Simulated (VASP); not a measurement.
# GaH₂OF: constrained RPA: how the levels kept from screening move one pair's Coulomb integrals

GaH₂OF, molecule in box, 5 atoms in the cell. PBE, constrained RPA for the effective Coulomb interaction; PAW potentials O_GW, Ga_d_GW, F_GW, H_GW (PBE set).

Room added around the molecule (Å): 8; Target states: HOMO and LUMO; Empty bands asked for: 356; Cutoff of the response function (eV): 80.

## Input

INCAR.step1:
```
ALGO = Normal ; EDIFF = 1E-7
ENCUT = 490 ; GGA = PE
ISMEAR = -1 ; LASPH = True
LCHARG = False ; LWAVE = True
NELM = 150 ; PREC = Accurate
SIGMA = 0.02
```

INCAR.step2, as INCAR.step1 but for:
```
- NELM = 150
+ LOPTICS = True
+ NBANDS = 370
+ NELM = 40
+ NELMIN = 12
```

INCAR.step3:
```
ALGO = CRPA ; ENCUT = 490
ENCUTGW = 80 ; GGA = PE
ISMEAR = -1 ; LASPH = True
LCHARG = False ; LOCALIZED_BASIS = BLOCH
LWAVE = False ; NBANDS = 372
NTARGET_STATES = 14 15 ; PREC = Accurate
PRECFOCK = Fast ; SIGMA = 0.02
```

INCAR.step4, as INCAR.step3 but for:
```
+ NCRPA_BANDS = 14 15
```

INCAR.step5 to INCAR.step6 change the same tag again: NCRPA_BANDS = 13 14 15 16, 12 13 14 15 16 17.

KPOINTS:
```
k-points
0
Gamma
  1 1 1
```

POSCAR:
```
GaH2OF
1.0
   10.7800000000      0.0000000000      0.0000000000
    0.0000000000     11.2000000000      0.0000000000
    0.0000000000      0.0000000000      9.8000000000
O Ga F H
1 1 1 2
Direct
    0.3785157700      0.4314955300      0.4690153000
    0.5189703100      0.5091026800      0.4995663300
    0.5240352500      0.6427901800      0.4080561200
    0.3710760700      0.3572098200      0.5170765300
    0.6289239300      0.4731116100      0.5919438800
```

Commands (each step's output is kept before the next begins):
```
cat potpaw_PBE.64/O_GW/POTCAR potpaw_PBE.64/Ga_d_GW/POTCAR potpaw_PBE.64/F_GW/POTCAR potpaw_PBE.64/H_GW/POTCAR > POTCAR
cp INCAR.step1 INCAR
mpirun -np 4 vasp_std > vasp.out
cp INCAR.step2 INCAR
mpirun -np 4 vasp_std > vasp.out
cp INCAR.step3 INCAR
mpirun -np 4 vasp_std > vasp.out
rm WFULL*.tmp
cp INCAR.step4 INCAR
mpirun -np 4 vasp_std > vasp.out
rm WFULL*.tmp
cp INCAR.step5 INCAR
mpirun -np 4 vasp_std > vasp.out
rm WFULL*.tmp
cp INCAR.step6 INCAR
mpirun -np 4 vasp_std > vasp.out
```

## Result

- Smallest screened Coulomb mean in the table (eV): 7.68
- Largest (eV): 7.87

The same integrals with different levels kept from screening:

| Transitions left out of the screening | Number of target states | Screened Coulomb mean (eV) | Screened exchange between states (eV) | Bare exchange between states (eV) |
|---|---|---|---|---|
| nothing | 2 | 7.68 | 0.40 | 1.00 |
| HOMO and LUMO (bands 14 to 15) | 2 | 7.78 | 0.47 | 1.00 |
| HOMO-1 to LUMO+1 (bands 13 to 16) | 2 | 7.85 | 0.49 | 1.00 |
| HOMO-2 to LUMO+2 (bands 12 to 17) | 2 | 7.87 | 0.50 | 1.00 |

Target levels:

| Band | Energy (eV) | Occupation |
|---|---|---|
| 14 | -7.48 | 1.00 |
| 15 | -1.53 | 0.00 |

Limits: another level lies only 0.07 eV from the targets, so small changes of the settings can swap it in.

VASP 6.6.1 took 219 s on 4 cores (Intel Xeon Platinum 8259CL @ 2.50GHz (Skylake/Cascade Lake)), a shared host.
